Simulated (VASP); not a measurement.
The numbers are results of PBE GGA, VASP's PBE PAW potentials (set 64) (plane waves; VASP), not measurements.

VASP input:

INCAR:
```
! general
SYSTEM =MoSe2
PREC   =Accurate
ENCUT  =520
LREAL  =F
LASPH  =T

! electronic loop
EDIFF  =1E-6
NELM   =100
ALGO   =Normal
LMAXMIX=4

! smearing
ISMEAR =0
SIGMA  =0.05

! functional
GGA    =PE

! ions
IBRION =2
NSW    =60
ISIF   =3
EDIFFG =-0.02

! output
LWAVE  =F
LCHARG =F
```

### POSCAR
```
MoSe2
1.0
  1.6610400941  -2.8770062693   0.0000000000
  1.6610400941   2.8770062693   0.0000000000
  0.0000000000   0.0000000000  15.0361471233
Mo Se
2 4
Direct
  0.3333330000   0.6666670000   0.2500000000
  0.6666670000   0.3333330000   0.7500000000
  0.3333330000   0.6666670000   0.8611254263
  0.6666670000   0.3333330000   0.3611254263
  0.6666670000   0.3333330000   0.1388745737
  0.3333330000   0.6666670000   0.6388745737
```

### KPOINTS
```
Automatic mesh
0
Gamma
7 7 2
0 0 0
```

POTCAR, in this order: Mo_sv Se (PBE.64 set). Program: vasp_std.

What VASP printed:

File OSZICAR:
```
       N       E                     dE             d eps       ncg     rms          rms(c)
DAV:   1     0.431967869968E+03    0.43197E+03   -0.28624E+04  1160   0.153E+03
DAV:   2    -0.170530801734E+02   -0.44902E+03   -0.43993E+03  1252   0.369E+02
DAV:   3    -0.414079766537E+02   -0.24355E+02   -0.24148E+02  1236   0.746E+01
DAV:   4    -0.420515295326E+02   -0.64355E+00   -0.64049E+00  1244   0.115E+01
DAV:   5    -0.420751367190E+02   -0.23607E-01   -0.23592E-01  1341   0.187E+00    0.241E+01
DAV:   6    -0.408186619026E+02    0.12565E+01   -0.18420E+01  1075   0.214E+01    0.743E+00
DAV:   7    -0.403502232304E+02    0.46844E+00   -0.11252E+01  1112   0.151E+01    0.662E+00
DAV:   8    -0.399857381549E+02    0.36449E+00   -0.15551E+00  1262   0.643E+00    0.160E+00
DAV:   9    -0.399879086118E+02   -0.21705E-02   -0.17864E-01  1341   0.195E+00    0.944E-01
DAV:  10    -0.399828698553E+02    0.50388E-02   -0.37357E-02  1305   0.105E+00    0.143E-01
DAV:  11    -0.399832855241E+02   -0.41567E-03   -0.11529E-03  1196   0.199E-01    0.546E-02
DAV:  12    -0.399833756934E+02   -0.90169E-04   -0.48746E-04  1295   0.121E-01    0.246E-02
DAV:  13    -0.399834158908E+02   -0.40197E-04   -0.61871E-05  1053   0.380E-02    0.112E-02
DAV:  14    -0.399834205420E+02   -0.46511E-05   -0.17097E-05  1208   0.207E-02    0.361E-03
DAV:  15    -0.399834211693E+02   -0.62730E-06   -0.11077E-06   839   0.540E-03
   1 F= -.39983421E+02 E0= -.39983421E+02  d E =-.399834E+02
```

**OUTCAR**
```
------------------------ aborting loop because EDIFF is reached ----------------------------------------
  FORCE on cell =-STRESS in cart. coord.  units (eV):
  Direction    XX          YY          ZZ          XY          YZ          ZX
  --------------------------------------------------------------------------------------
  Total       -0.0066646     -0.0066646     -0.0459205      0.0000000      0.0000000      0.0000000
  in kB       -0.0743020     -0.0743020     -0.5119530      0.0000000      0.0000000      0.0000000
  external PRESSURE =      -0.2201857 kB  Pullay stress =       0.0000000 kB
  volume of cell :      143.71
      direct lattice vectors                 reciprocal lattice vectors
     1.661040094 -2.877006269  0.000000000     0.301016214 -0.173791766  0.000000000
     1.661040094  2.877006269  0.000000000     0.301016214  0.173791766  0.000000000
     0.000000000  0.000000000 15.036147123     0.000000000  0.000000000  0.066506399
  FREE ENERGIE OF THE ION-ELECTRON SYSTEM (eV)
  ---------------------------------------------------
  free  energy   TOTEN  =       -39.9834211693 eV

  energy  without entropy=      -39.9834211693  energy(sigma->0) =      -39.98342117

 reached required accuracy - stopping structural energy minimisation
```
(Selected blocks of OUTCAR.)

### OUTCAR
```
 val. band max:        4.2644990481   @ k =   0.0000   0.0000   0.0000

 cond. band min:       5.7865520047   @ k =   0.1429   0.1429   0.0000


 Fermi energy:         4.5412778308

 k-point     1 :       0.0000    0.0000    0.0000
  band No.  band energies     occupation
      1     -56.5798      2.00000
      2     -56.5798      2.00000
      3     -30.7204      2.00000
      4     -30.7204      2.00000
      5     -30.5629      2.00000
      6     -30.5629      2.00000
      7     -30.5628      2.00000
      8     -30.5628      2.00000
      9      -9.8973      2.00000
     10      -9.8623      2.00000
     11      -8.9145      2.00000
     12      -8.8585      2.00000
     13      -1.2328      2.00000
     14      -0.9551      2.00000
     15       2.0292      2.00000
     16       2.1427      2.00000
     17       2.1427      2.00000
     18       2.1441      2.00000
     19       2.1441      2.00000
     20       2.9163      2.00000
     21       3.1131      2.00000
     22       3.1132      2.00000
     23       3.1174      2.00000
     24       3.1174      2.00000
     25       3.7968      2.00000
     26       4.2645      2.00000
     27       7.0821      0.00000
     28       7.0835      0.00000
     29       7.0901      0.00000
     30       7.0904      0.00000
     31       7.3174      0.00000

 k-point     2 :       0.1429   -0.0000    0.0000
  band No.  band energies     occupation
      1     -56.5759      2.00000
      2     -56.5758      2.00000
      3     -30.7111      2.00000
      4     -30.7111      2.00000
      5     -30.6082      2.00000
      6     -30.6081      2.00000
      7     -30.5733      2.00000
      8     -30.5733      2.00000
      9      -9.6331      2.00000
     10      -9.5990      2.00000
     11      -8.7677      2.00000
     12      -8.7163      2.00000
     13      -0.9119      2.00000
     14      -0.6379      2.00000
     15       1.4909      2.00000
     16       1.4977      2.00000
     17       1.5576      2.00000
...
```

Without a dispersion term in the relaxation, distances and binding between the weakly bound layers, chains or molecules are unreliable, and so is what depends on them.

The compound is MoSe2 in the 2H layered structure. It was relaxed first, which changed the volume by +19 %. The start is the result of an earlier pass.
